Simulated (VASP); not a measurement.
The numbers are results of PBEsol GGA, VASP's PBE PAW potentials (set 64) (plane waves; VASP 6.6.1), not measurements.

A VASP calculation is set up with these files.

POSCAR:
```
CoO
1.0
  3.0984551581   0.0000000000   0.0000000000
 -1.5492275790   2.6833404838   0.0000000000
  0.0000000000   0.0000000000   5.1840450098
Co O
2 2
Cart
 -0.0000015492   1.7888945503   0.0106678590
  1.5492291283   0.8944459335   2.6026903639
 -0.0000015492   1.7888945503   1.9333490197
  1.5492291283   0.8944459335   4.5253715246
```

**KPOINTS**
```
k-points along high-symmetry lines
10
Line-mode
Reciprocal
  0.000000   0.000000   0.000000 ! GAMMA
  0.500000  -0.000000   0.000000 ! M

  0.500000  -0.000000   0.000000 ! M
  0.333333   0.333333   0.000000 ! K

  0.333333   0.333333   0.000000 ! K
  0.000000   0.000000   0.000000 ! GAMMA

  0.000000   0.000000   0.000000 ! GAMMA
  0.000000   0.000000   0.500000 ! A

  0.000000   0.000000   0.500000 ! A
  0.500000  -0.000000   0.500000 ! L

  0.500000  -0.000000   0.500000 ! L
  0.333333   0.333333   0.500000 ! H

  0.333333   0.333333   0.500000 ! H
  0.000000   0.000000   0.500000 ! A

  0.500000  -0.000000   0.500000 ! L
  0.500000  -0.000000   0.000000 ! M

  0.333333   0.333333   0.500000 ! H
  0.333333   0.333333   0.000000 ! K
```

INCAR:
```
SYSTEM = CoO
PREC = Accurate
ENCUT = 520
EDIFF = 1E-7
NELM = 100
ALGO = Normal
LREAL = .FALSE.
LASPH = .TRUE.
ISMEAR = 0
SIGMA = 0.05
GGA = PS
LMAXMIX = 4
ISPIN = 2
MAGMOM = 2.2 2.2 0.3 0.3
LORBIT = 11
LWAVE = .FALSE.
LCHARG = .FALSE.
ICHARG = 11
```

POTCAR, in this order: Co O (PBE.64 set). Program: vasp_std. Read from the step before: CHGCAR.

Output

File OSZICAR:
```
       N       E                     dE             d eps       ncg     rms          rms(c)
DAV:   1     0.227223718247E+03    0.22722E+03   -0.14696E+04  7928   0.167E+03
DAV:   2    -0.494914510948E+01   -0.23217E+03   -0.21422E+03  8448   0.351E+02
DAV:   3    -0.276983445951E+02   -0.22749E+02   -0.21875E+02  9474   0.125E+02
DAV:   4    -0.281836035683E+02   -0.48526E+00   -0.48457E+00  8700   0.195E+01
DAV:   5    -0.281956723714E+02   -0.12069E-01   -0.12067E-01 11280   0.274E+00
DAV:   6    -0.281959823979E+02   -0.31003E-03   -0.31003E-03  9426   0.387E-01
DAV:   7    -0.281959991133E+02   -0.16715E-04   -0.16715E-04 11866   0.689E-02
DAV:   8    -0.281959991912E+02   -0.77852E-07   -0.78419E-07  7638   0.589E-03
   1 F= -.28195999E+02 E0= -.28192713E+02  d E =-.657303E-02  mag=     5.2399
```

**OUTCAR**
```



 magnetization (x)

# of ion       s       p       d       tot
------------------------------------------
    1        0.011   0.052   1.961   2.024
    2        0.011   0.052   1.961   2.024
    3        0.020   0.215   0.000   0.234
    4        0.020   0.215   0.000   0.234
--------------------------------------------------
tot          0.062   0.533   3.921   4.516
```
(Selected blocks of OUTCAR.)

**OUTCAR**
```
 val. band max:        6.6565318516   @ k =   0.2222   0.0000   0.0000

 cond. band min:       6.6653904595   @ k =   0.3333   0.3333   0.2222



 spin component 1

 k-point     1 :       0.0000    0.0000    0.0000
  band No.  band energies     occupation
      1     -13.8692      1.00000
      2     -13.1700      1.00000
      3      -0.9885      1.00000
      4       0.0008      1.00000
      5       0.1610      1.00000
      6       0.1610      1.00000
      7       0.4878      1.00000
      8       0.4878      1.00000
      9       4.0784      1.00000
     10       4.0784      1.00000
     11       4.1211      1.00000
     12       4.4708      1.00000
     13       4.4709      1.00000
     14       6.2700      1.00000
     15       6.2700      1.00000
     16       6.7781      0.00031
     17       6.9360      0.00000
     18       7.1958      0.00000
     19       7.1958      0.00000
     20      12.3763      0.00000
     21      13.6485      0.00000
     22      20.5773      0.00000

 k-point     2 :       0.0556    0.0000    0.0000
  band No.  band energies     occupation
      1     -13.8503      1.00000
      2     -13.1610      1.00000
      3      -0.9548      1.00000
      4       0.0146      1.00000
      5       0.1102      1.00000
      6       0.1719      1.00000
      7       0.4646      1.00000
      8       0.5018      1.00000
      9       4.0417      1.00000
     10       4.0697      1.00000
     11       4.1032      1.00000
     12       4.4787      1.00000
     13       4.4804      1.00000
     14       6.1970      1.00000
     15       6.2387      1.00000
     16       6.7899      0.00009
     17       6.8761      0.00000
     18       7.1792      0.00000
     19       7.3076      0.00000
     20      12.5124      0.00000
     21      13.6623      0.00000
     22      20.1087      0.00000

 k-point     3 :       0.1111    0.0000    0.0000
  band No.  band energies     occupation
...
```

The density is held fixed in this step, so its total energy and stress have no physical meaning. The moments and occupations are taken over the k-points of the path only, not over the whole zone, so the printed moments aren't those of the crystal. The bands are those of a metal: the lines "val. band max" and "cond. band min" give only the levels nearest the Fermi level on either side, not a gap. The moments were started parallel, and other spin orders were not tried in this run.

The structure was generated: CoO was put into the wurtzite type (P6_3mc), which need not be its known phase. It was relaxed first.
